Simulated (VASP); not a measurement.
Method: LDA (Ceperley-Alder, Perdew-Zunger), VASP's LDA PAW potentials (set 64) (plane waves; VASP).

VASP input:

**POSCAR**
```
HgO
1
    3.5174985902     0.0000000000    -0.0000000000
   -1.7587492950     3.0462429766     0.0000000000
   -0.0000000000    -0.0000000000     8.5565596956
Hg O
3 3
Direct
  0.2639950959   0.2639950959   0.5000000000
  0.7360049041   0.0000000000   0.8333330000
  1.0000000000   0.7360049041   0.1666670000
  0.5139106715   0.5139106715   0.0000000000
  0.4860893285   1.0000000000   0.3333330000
  0.0000000000   0.4860893285   0.6666670000
```

File KPOINTS:
```
Automatic mesh
0
Gamma
13 13 5
0 0 0
```

INCAR:
```
SYSTEM = HgO
PREC = Accurate; ENCUT = 520; LREAL = .FALSE.
LASPH = .TRUE.; NBANDS = 96
EDIFF = 1E-7; NELM = 100; ALGO = Normal
LMAXMIX = 6
ISMEAR = 0; SIGMA = 0.01
LWAVE = .FALSE.; LCHARG = .FALSE.; NEDOS = 1001
LOPTICS = .TRUE.; CSHIFT = 0.1
```

POTCAR, in this order: Hg O (LDA.64 set). Program: vasp_std.

Output of the run:

File OSZICAR:
```
       N       E                     dE             d eps       ncg     rms          rms(c)
DAV:   1     0.532229813280E+03    0.53223E+03   -0.21384E+04 17472   0.559E+02
DAV:   2     0.112858415147E+02   -0.52094E+03   -0.43331E+03 19240   0.195E+02
DAV:   3    -0.266420580289E+02   -0.37928E+02   -0.37050E+02 20424   0.586E+01
DAV:   4    -0.269132140343E+02   -0.27116E+00   -0.27100E+00 19864   0.506E+00
DAV:   5    -0.269135691109E+02   -0.35508E-03   -0.35507E-03 20024   0.166E-01    0.249E+01
DAV:   6    -0.222625527096E+02    0.46510E+01   -0.30243E+00 22640   0.180E+01    0.191E+01
DAV:   7    -0.219222496601E+02    0.34030E+00   -0.12161E+00 19568   0.382E+00    0.102E+01
DAV:   8    -0.218129616864E+02    0.10929E+00   -0.22920E-01 19560   0.145E+00    0.187E+00
DAV:   9    -0.218108281183E+02    0.21336E-02   -0.11836E-02 20528   0.341E-01    0.338E-01
DAV:  10    -0.218097539425E+02    0.10742E-02   -0.27240E-03 19448   0.165E-01    0.108E-01
DAV:  11    -0.218097561425E+02   -0.22000E-05   -0.26054E-04 20280   0.490E-02    0.216E-02
DAV:  12    -0.218097553677E+02    0.77481E-06   -0.15450E-05 19480   0.112E-02    0.131E-02
DAV:  13    -0.218097553843E+02   -0.16601E-07   -0.57627E-07 19784   0.219E-03
   1 F= -.21809755E+02 E0= -.21809755E+02  d E =-.436718E-33
 imaginary and real dielectric function
```

OUTCAR:
```
------------------------ aborting loop because EDIFF is reached ----------------------------------------
  FORCE on cell =-STRESS in cart. coord.  units (eV):
  Direction    XX          YY          ZZ          XY          YZ          ZX
  --------------------------------------------------------------------------------------
  Total        0.0203002      0.0203002      0.1059808      0.0000000      0.0000000     -0.0000000
  in kB        0.3547418      0.3547418      1.8519969      0.0000000      0.0000000     -0.0000000
  external PRESSURE =       0.8538268 kB  Pullay stress =       0.0000000 kB
  volume of cell :       91.68
      direct lattice vectors                 reciprocal lattice vectors
     3.517498590  0.000000000  0.000000000     0.284292936  0.164136611  0.000000000
    -1.758749295  3.046242977  0.000000000     0.000000000  0.328273223  0.000000000
     0.000000000  0.000000000  8.556559696     0.000000000  0.000000000  0.116869400
  FREE ENERGIE OF THE ION-ELECTRON SYSTEM (eV)
  ---------------------------------------------------
  free  energy   TOTEN  =       -21.8097553843 eV

  energy  without entropy=      -21.8097553843  energy(sigma->0) =      -21.80975538

 plasma frequency squared (from intraband transitions) (eV^2)
  --------------------------------------------------------------------------------------
       0.000       0.000       0.000
       0.000       0.000       0.000
       0.000      -0.000       0.000

 plasma frequency squared (from interband transitions, int dw w eps(2)(w)) (eV^2)
  --------------------------------------------------------------------------------------
     670.749       0.000       0.000      -0.000       0.000       0.000
       0.000       0.000     670.749       0.000      -0.000      -0.000
       0.000      -0.000      -0.000       0.000     665.937       0.000
```
(Selected blocks of OUTCAR.)

**OUTCAR**
```
 val. band max:        1.4839919848   @ k =   0.2308  -0.0000   0.4000

 cond. band min:       2.5089108812   @ k =   0.0769  -0.0000   0.0000


 Fermi energy:         1.5656551483

 k-point     1 :       0.0000    0.0000    0.0000
  band No.  band energies     occupation
      1     -16.2775      2.00000
      2     -15.5410      2.00000
      3     -15.5409      2.00000
      4      -5.7470      2.00000
      5      -5.7470      2.00000
      6      -5.2344      2.00000
      7      -5.1642      2.00000
      8      -5.1641      2.00000
      9      -4.5820      2.00000
     10      -4.2681      2.00000
     11      -4.0969      2.00000
     12      -4.0969      2.00000
     13      -3.8427      2.00000
     14      -3.8427      2.00000
     15      -3.6243      2.00000
     16      -3.6243      2.00000
     17      -3.6080      2.00000
     18      -3.3755      2.00000
     19      -2.1735      2.00000
     20      -2.1735      2.00000
     21      -0.9105      2.00000
     22      -0.6821      2.00000
     23      -0.3975      2.00000
     24      -0.3975      2.00000
     25       0.8541      2.00000
     26       1.3014      2.00000
     27       1.3014      2.00000
     28       2.5252      0.00000
     29       4.6630      0.00000
     30       4.6630      0.00000
     31       8.6161      0.00000
     32       8.6161      0.00000
     33      12.1524      0.00000
     34      13.3276      0.00000
     35      13.3277      0.00000
     36      14.0636      0.00000
     37      15.1011      0.00000
     38      16.2755      0.00000
     39      16.2755      0.00000
     40      17.7719      0.00000
     41      17.8890      0.00000
     42      17.8890      0.00000
     43      18.3781      0.00000
     44      18.7316      0.00000
     45      18.7316      0.00000
     46      19.3800      0.00000
     47      19.3800      0.00000
     48      20.5786      0.00000
     49      21.1822      0.00000
     50      21.1822      0.00000
     51      21.8275      0.00000
...
```

The dielectric response may not be converged in the k-mesh; for small gaps it tends to come out too large. Unless said otherwise, spin-orbit coupling is left out, though it shifts the bands of the heavy elements here.

The structure comes from a computed database's HgO entry (P3_121); how it stands against other phases isn't given here. It was relaxed first, which changed the volume by -8 %.
